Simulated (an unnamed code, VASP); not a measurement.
# Ag in two plane-wave programs, part 2 of 3

One calculation is typed for both programs; each brings its own data sets. How far apart do they land? Of the first pair: The structure shown is frame 250 of the unnamed code's trajectory.

VASP 6.6.1 and the unnamed code.

So far: Set-up; the unnamed code: dynamics, PBE.

**3. VASP: single point, PBE, pair 1**

Level of this step: VASP Kohn-Sham DFT of a periodic cell, PBE, VASP PAW PBE potentials, recommended; plane waves and PAW (Ag) (VASP).

The same cell, functional, mesh and smearing now go to VASP, with its own data sets.

Lines of VASP's logs that name or quote its potential files are left out.

The input, INCAR:

```
SYSTEM = Ag
ALGO = Normal
EDIFF = 1E-7
ENCUT = 520
GGA = PE
ISIF = 2
ISMEAR = -1
LASPH = .TRUE.
LCHARG = .FALSE.
LREAL = .FALSE.
LWAVE = .FALSE.
NBANDS = 102
NELM = 80
PREC = Accurate
SIGMA = 0.11
```

The input, POSCAR:

```
Ag
1.0
    6.7641000000      0.0000000000      0.0000000000
    0.0000000000      6.7641000000      0.0000000000
    0.0000000000      0.0000000000      6.7641000000
Ag
16
Direct
    0.4097219142      0.3249656274      0.8263922769
    0.1762540471      0.0349640011      0.0545822800
    0.9219112668      0.7512603303      0.8725477151
    0.1895300188      0.0505019145      0.6570866782
    0.8402891737      0.1733859641      0.2324329918
    0.5305214293      0.6898183055      0.7249301459
    0.1796987034      0.5267810943      0.4979080735
    0.6745021511      0.6119365474      0.1407282565
    0.7792463151      0.4636241333      0.5037181591
    0.9364586567      0.8255052409      0.3867328987
    0.2571221596      0.6367735545      0.0636891826
    0.4647624961      0.8927721352      0.3858310788
    0.7135760855      0.0795671264      0.6746204225
    0.5692996851      0.9801156104     -0.0016262326
    0.4430596827      0.3218610015      0.2278204048
    0.9509616948      0.3566623793      0.9085022398
```

The input, KPOINTS:

```
k-points
0
G
  1 1 1
  0 0 0
```

PAW data sets: Ag (PBE family, release 64).

Started as:

```bash
> mpirun -np 1 vasp_gam > vasp.out
```

Numbers of over 12 decimals in the logs are rounded to 6 here.

Output:

```text
[banner, memory and clock lines left out]
POSCAR found type information on POSCAR Ag
 POSCAR found :  1 types and      16 ions
 LDA part: xc-table for (Slater+PW92), standard interpolation
 POSCAR, INCAR and KPOINTS ok, starting setup
 FFT: planning ... GRIDC
 FFT: planning ... GRID_SOFT
 FFT: planning ... GRID
 WAVECAR not read
 entering main loop
N       E                     dE             d eps       ncg     rms          rms(c)
DAV:   1     0.160253430214E+04    0.16025E+04   -0.10489E+05   204   0.185E+03
DAV:   2     0.194863326836E+02   -0.15830E+04   -0.15211E+04   210   0.446E+02
DAV:   3    -0.389165090732E+02   -0.58403E+02   -0.56025E+02   210   0.870E+01
DAV:   4    -0.399964699839E+02   -0.10800E+01   -0.10465E+01   210   0.100E+01
DAV:   5    -0.400052109748E+02   -0.87410E-02   -0.87302E-02   216   0.946E-01    0.186E+01
DAV:   6    -0.368873149120E+02    0.31179E+01   -0.11914E+01   210   0.154E+01    0.125E+01
DAV:   7    -0.367690825545E+02    0.11823E+00   -0.35445E-01   216   0.406E+00    0.668E+00
DAV:   8    -0.367355155927E+02    0.33567E-01   -0.69877E-02   210   0.218E+00    0.831E-01
DAV:   9    -0.367339898363E+02    0.15258E-02   -0.80381E-03   216   0.914E-01    0.169E-01
DAV:  10    -0.367340219598E+02   -0.32123E-04   -0.18376E-03   210   0.198E-01    0.725E-02
DAV:  11    -0.367340433550E+02   -0.21395E-04   -0.15230E-04   216   0.111E-01    0.371E-02
DAV:  12    -0.367340592758E+02   -0.15921E-04   -0.32396E-05   210   0.235E-02    0.883E-03
DAV:  13    -0.367340592811E+02   -0.53042E-08   -0.33613E-06   216   0.142E-02    0.386E-03
DAV:  14    -0.367340592008E+02    0.80272E-07   -0.85830E-07   210   0.581E-03
   1 F= -.36734059E+02 E0= -.36558932E+02  d E =-.350254E+00
```

From OUTCAR (step 3):

```text
 ion  position               nearest neighbor table
   1  0.410  0.325  0.826-   4 2.64   6 2.69  15 2.72  14 2.82  13 2.83  11 2.84   2 2.95   7 3.04
                            16 3.16   8 3.39   9 3.45
   2  0.176  0.035  0.055-   4 2.69  14 2.71   5 2.74  11 2.75  16 2.83   3 2.86  15 2.90   1 2.95
                            10 3.11  12 3.12
   3  0.922  0.751  0.873-   8 2.64  16 2.69  11 2.72   2 2.86   6 2.86  13 2.95  14 2.97   4 3.08
                             9 3.31  10 3.33   7 3.43  10 3.52
   4  0.190  0.051  0.657-   1 2.64   2 2.69  12 2.82  10 2.93   3 3.08  16 3.13  13 3.23   6 3.39
                             7 3.40  14 3.49  13 3.55
   5  0.840  0.173  0.232-  16 2.63  10 2.66   9 2.72   2 2.74  14 2.75  15 2.87  13 3.18   8 3.23
                            12 3.34
   6  0.531  0.690  0.725-   1 2.69  12 2.71  14 2.71   9 2.72   3 2.86  13 2.93  11 2.97   8 3.02
                             7 3.03   4 3.39
   7  0.180  0.527  0.498-  10 2.71   9 2.74  15 2.90   6 3.03   1 3.04  11 3.07  12 3.23  16 3.38
                             4 3.40   3 3.43
   8  0.675  0.612  0.141-  15 2.58   3 2.64   9 2.75  14 2.76  10 2.83  11 2.88  12 2.89  16 2.99
                             6 3.02   5 3.23   1 3.39
   9  0.779  0.464  0.504-   5 2.72   6 2.72   7 2.74   8 2.75  10 2.78  13 2.88  16 3.06  15 3.09
                             3 3.31   1 3.45
  10  0.936  0.826  0.387-   5 2.66   7 2.71   9 2.78   8 2.83   4 2.93  13 3.00   2 3.11  12 3.22
                             3 3.33  11 3.33   3 3.52  12 3.60
  11  0.257  0.637  0.064-  15 2.71   3 2.72   2 2.75   1 2.84   8 2.88   6 2.97  16 3.00   7 3.07
                            12 3.12  14 3.17  10 3.33
  12  0.465  0.893  0.386-   6 2.71  14 2.78   4 2.82  13 2.87   8 2.89  15 3.10  11 3.12   2 3.12
                            10 3.22   7 3.23   5 3.34  10 3.60
  13  0.714  0.080  0.675-  14 2.49   1 2.83  12 2.87   9 2.88  16 2.93   6 2.93   3 2.95  10 3.00
                             5 3.18   4 3.23   4 3.55
  14  0.569  0.980  0.998-  13 2.49   6 2.71   2 2.71   5 2.75   8 2.76  12 2.78   1 2.82  15 2.91
                             3 2.97  11 3.17   4 3.49
  15  0.443  0.322  0.228-   8 2.58  11 2.71   1 2.72   5 2.87   2 2.90   7 2.90  14 2.91   9 3.09
                            12 3.10
  16  0.951  0.357  0.909-   5 2.63   3 2.69   2 2.83  13 2.93   8 2.99  11 3.00   9 3.06   4 3.13
                             1 3.16   7 3.38

----------------------------------------------------------------------------------------

  volume of cell :     309.4782

  direct lattice vectors                    reciprocal lattice vectors
     6.764100000  0.000000000  0.000000000     0.147839328  0.000000000  0.000000000
     0.000000000  6.764100000  0.000000000     0.000000000  0.147839328  0.000000000
     0.000000000  0.000000000  6.764100000     0.000000000  0.000000000  0.147839328

 number of electron     176.0000007 magnetization

 Free energy of the ion-electron system (eV)
  ---------------------------------------------------
  PAW double counting   =     17704.63967432   -17005.22240500
  entropy T*S    EENTRO =        -0.35025437
  ext. energy  EPLUGINS =         0.00000000
  ---------------------------------------------------
  free energy    TOTEN  =       -36.73405920 eV

  energy without entropy =      -36.38380483  energy(sigma->0) =      -36.55893201

 E-fermi :   7.3797

 val. band max:        7.3513247374   @ k =   0.0000   0.0000   0.0000
 cond. band min:       7.4307814075   @ k =   0.0000   0.0000   0.0000
 fundamental gap:      0.0794566701
 Fermi energy:         7.3796662662

 k-point     1 :       0.0000    0.0000    0.0000
  band No.  band energies     occupation
      1      -0.2072      2.00000
      2       0.7966      2.00000
      3       0.9049      2.00000
      4       0.9510      2.00000
      5       1.0025      2.00000
      6       1.0632      2.00000
      7       1.1329      2.00000
      8       1.1703      2.00000
      9       1.1975      2.00000
     10       1.2520      2.00000
     11       1.3131      2.00000
     12       1.3586      2.00000
     13       1.4533      2.00000
     14       1.4646      2.00000
     15       1.5115      2.00000
     16       1.5485      2.00000
     17       1.5873      2.00000
     18       1.6428      2.00000
     19       1.6746      2.00000
     20       1.6889      2.00000
     21       1.7324      2.00000
     22       1.7541      2.00000
     23       1.8179      2.00000
     24       1.8479      2.00000
     25       1.8656      2.00000
     26       1.9223      2.00000
     27       2.0278      2.00000
     28       2.0468      2.00000
     29       2.0899      2.00000
     30       2.1083      2.00000
     31       2.1512      2.00000
     32       2.1896      2.00000
     33       2.2176      2.00000
     34       2.2910      2.00000
     35       2.3087      2.00000
     36       2.3512      2.00000
     37       2.3833      2.00000
     38       2.4131      2.00000
     39       2.4618      2.00000
     40       2.5284      2.00000
     41       2.5871      2.00000
     42       2.6236      2.00000
     43       2.6465      2.00000
     44       2.6603      2.00000
     45       2.7292      2.00000
     46       2.7531      2.00000
     47       2.8218      2.00000
     48       2.8859      2.00000
     49       2.9024      2.00000
     50       2.9648      2.00000
     51       2.9945      2.00000
     52       3.0436      2.00000
     53       3.0972      2.00000
     54       3.1519      2.00000
[...]
100      12.2043      0.00000
 [bands above 100 left out]

------------------------ aborting loop because EDIFF is reached ----------------------------------------

  FORCE on cell =-STRESS in cart. coord.  units (eV):
  Direction    XX          YY          ZZ          XY          YZ          ZX
  --------------------------------------------------------------------------------------
  augment  1474.94802  1469.90456  1472.63567    -0.53247    -0.05145     0.33215
  -------------------------------------------------------------------------------------
  Total        4.2571301     12.0396996      8.2552889     -2.7294325     -9.2165447     -2.1814250
  in kB       22.0392825     62.3298632     42.7378628    -14.1303489    -47.7143108    -11.2932987
  external PRESSURE =      42.3690028 kB  Pullay stress =       0.0000000 kB

 VOLUME and BASIS-vectors are now :
 -----------------------------------------------------------------------------
  energy-cutoff  :      520.00
  volume of cell :      309.48
      direct lattice vectors                 reciprocal lattice vectors
     6.764100000  0.000000000  0.000000000     0.147839328  0.000000000  0.000000000
     0.000000000  6.764100000  0.000000000     0.000000000  0.147839328  0.000000000
     0.000000000  0.000000000  6.764100000     0.000000000  0.000000000  0.147839328

 POSITION                                       TOTAL-FORCE (eV/Angst)
 -----------------------------------------------------------------------------------
      2.77140      2.19810      5.58980         0.062373      0.354588     -0.352264
      1.19220      0.23650      0.36920        -0.489668      0.127707      0.787721
      6.23590      5.08160      5.90200        -0.135925      0.744987     -1.223846
      1.28200      0.34160      4.44460        -0.441208     -0.330462     -0.722937
      5.68380      1.17280      1.57220        -0.254739      0.051728      0.745107
      3.58850      4.66600      4.90350        -0.406843      0.131085      0.097284
      1.21550      3.56320      3.36790         0.466572     -0.065207      0.267964
      4.56240      4.13920      0.95190         0.226040     -0.090860      0.105109
      5.27090      3.13600      3.40720        -0.125052     -0.492965      0.505735
      6.33430      5.58380      2.61590         0.275966      0.086558     -0.014634
      1.73920      4.30720      0.43080         0.368075      0.201756      0.312788
      3.14370      6.03880      2.60980        -0.321642      0.292576     -0.250456
      4.82670      0.53820      4.56320         0.889145      0.475881     -1.684082
      3.85080      6.62960      6.75310        -0.463694     -0.318538      0.984507
      2.99690      2.17710      1.54100        -0.099104     -1.255424      1.080738
      6.43240      2.41250      6.14520         0.449703      0.086590     -0.638733
 -----------------------------------------------------------------------------------
    total drift:                               -0.000055      0.000047     -0.000198

  FREE ENERGIE OF THE ION-ELECTRON SYSTEM (eV)
  ---------------------------------------------------
  free  energy   TOTEN  =       -36.7340592008 eV

  energy  without entropy=      -36.3838048271  energy(sigma->0) =      -36.55893201
```

The gap is under twice the smearing width, so the edge states are partly filled and the run can't tell a small gap from a semimetal.

**4. Comparison**

Known differences besides the potentials themselves: the data sets hold 304 valence electrons in the unnamed code (on its default PAW (the set named soft_2) files) and 176 in VASP; the cutoff is 420 eV in the unnamed code and 520 eV in VASP. Total energies have different zeros and are not compared.

Forces on 7 of the 16 atoms, those with the largest forces and the largest differences (eV/Å; atoms numbered as in POSCAR):

```tsv
atom	unnamed code x, y, z	VASP x, y, z
Ag2	-0.495, 0.128, 0.793	-0.490, 0.128, 0.788
Ag3	-0.134, 0.751, -1.234	-0.136, 0.745, -1.224
Ag4	-0.445, -0.335, -0.729	-0.441, -0.330, -0.723
Ag5	-0.257, 0.054, 0.752	-0.255, 0.052, 0.745
Ag13	0.900, 0.483, -1.704	0.889, 0.476, -1.684
Ag14	-0.469, -0.323, 0.999	-0.464, -0.319, 0.985
Ag15	-0.103, -1.267, 1.091	-0.099, -1.255, 1.081
```

The forces differ by 5.9 meV/Å r.m.s., which is 1.1 % of the r.m.s. force of 0.556 eV/Å (both taken over all components).

**5. The unnamed code: dynamics, PBE**

One frame of this run of dynamics is then solved in both programs, so the motion causes no difference.

The structure compared here is frame 500 of the unnamed code's trajectory.

This is the run of step 2 again, met here at its other cell.

**6. VASP: single point, PBE, pair 2**

The same cell, functional, mesh and smearing now go to VASP, with its own data sets.

The input, INCAR:

```
PREC = Accurate ; ENCUT = 520
EDIFF = 1E-7 ; ISMEAR = -1
SIGMA = 0.11 ; LREAL = F
LASPH = T ; NELM = 100
ALGO = Normal ; ISIF = 2
LWAVE = F ; LCHARG = T
GGA = PE ; LELF = T
LVHAR = T ; NBANDS = 102
```

The input, POSCAR:

```
Ag
1.0
    6.7641000000      0.0000000000      0.0000000000
    0.0000000000      6.7641000000      0.0000000000
    0.0000000000      0.0000000000      6.7641000000
Ag
16
Direct
    0.4944929850      0.2980884375      0.7937493532
    0.2715660620      0.0217915170      0.0678434677
    0.8923286173      0.8603214027      0.8762880501
    0.0964651617      0.1902396476      0.7149066395
    0.6739107937      0.0969234636      0.1817536701
    0.8178471637      0.5532886859      0.6120843867
    0.1818423737      0.6950813856      0.6474623379
    0.5764698925      0.7248710102      0.3071362044
    1.0266997827      0.3313522863      0.3746692095
    1.0119158499      0.7370973226      0.2734288375
    0.1866619358      0.4671131414      0.0019958309
    0.3558936148      1.0294348102      0.4918466610
    0.7444597212      0.0654484706      0.5354888307
    0.5082863943      0.7457163555     -0.1512987685
    0.4479531645      0.4024334353      0.4156207034
    0.7501367514      0.5012788102      1.0129211573
```

The input, KPOINTS:

```
regular mesh
0
Gamma
  1 1 1
```

Started as:

```bash
> mpirun -np 1 vasp_gam > vasp.out
```

Output:

```text
[... set-up lines as in an earlier step ...]
 entering main loop
N       E                     dE             d eps       ncg     rms          rms(c)
DAV:   1     0.158514973929E+04    0.15851E+04   -0.10532E+05   204   0.184E+03
DAV:   2     0.193031513347E+02   -0.15658E+04   -0.15030E+04   210   0.442E+02
DAV:   3    -0.384279281215E+02   -0.57731E+02   -0.55762E+02   210   0.857E+01
DAV:   4    -0.394370145559E+02   -0.10091E+01   -0.99692E+00   224   0.103E+01
[...]
DAV:  12    -0.361999181921E+02   -0.15915E-04   -0.30835E-05   210   0.314E-02    0.690E-03
DAV:  13    -0.361999172364E+02    0.95565E-06   -0.36691E-06   216   0.177E-02    0.384E-03
DAV:  14    -0.361999172642E+02   -0.27823E-07   -0.99512E-07   204   0.684E-03
   1 F= -.36199917E+02 E0= -.36011826E+02  d E =-.376183E+00
```

Parts of OUTCAR (step 6):

```text
 POSITION                                       TOTAL-FORCE (eV/Angst)
 -----------------------------------------------------------------------------------
      3.34480      2.01630      5.36900         0.036186     -0.496349      0.334467
      1.83690      0.14740      0.45890        -0.288841      0.154596     -0.013684
      6.03580      5.81930      5.92730         0.386796      0.925109      0.631241
      0.65250      1.28680      4.83570        -0.789962     -0.286754      1.838775
      4.55840      0.65560      1.22940        -0.408569      0.914087     -2.320945
      5.53200      3.74250      4.14020        -0.949141     -0.100240      0.218880
      1.23000      4.70160      4.37950         0.514988     -0.277662     -0.626964
      3.89930      4.90310      2.07750         0.262709      1.489681     -0.255367
      0.18060      2.24130      2.53430         0.196004     -0.184691     -1.935269
      0.08060      4.98580      1.84950         0.013159      0.445988     -0.241867
      1.26260      3.15960      0.01350        -0.037950      0.194401      0.368693
      2.40730      0.19910      3.32690        -0.029694     -1.301842     -0.807586
      5.03560      0.44270      3.62210         1.008879     -0.493366      2.121590
      3.43810      5.04410      5.74070        -0.507931      0.715160     -0.212958
      3.03000      2.72210      2.81130        -0.525358     -0.517173     -0.324139
      5.07400      3.39070      0.08740         1.118725     -1.180945      1.225131
 -----------------------------------------------------------------------------------
    total drift:                               -0.000176     -0.000121      0.000212

  FREE ENERGIE OF THE ION-ELECTRON SYSTEM (eV)
  ---------------------------------------------------
  free  energy   TOTEN  =       -36.1999172642 eV

  energy  without entropy=      -35.8237342738  energy(sigma->0) =      -36.01182577

[... 1 further part left out ...]
[key lines of the parts left out:]
E-fermi :   7.2804
```

The run ends at a pressure of 5.07 GPa, with forces up to 2.5 eV/Å.

(Part 2 of 3 ends here.)

[Lines on the potential files, build, host, timing and source positions are cut from VASP's logs without a mark.]

[Logs are printed without paths, hosts, clocks, repeated set-up lines and the standing remarks that a program may print on its own settings, such as how far it seeks lower states.]

[Hosts, paths, dates, database ids (printed as entryN), source tags and the programs' standing remarks are cut or masked in the printed files.]

[VASP runs that did not converge can be left out without a line of their own.]
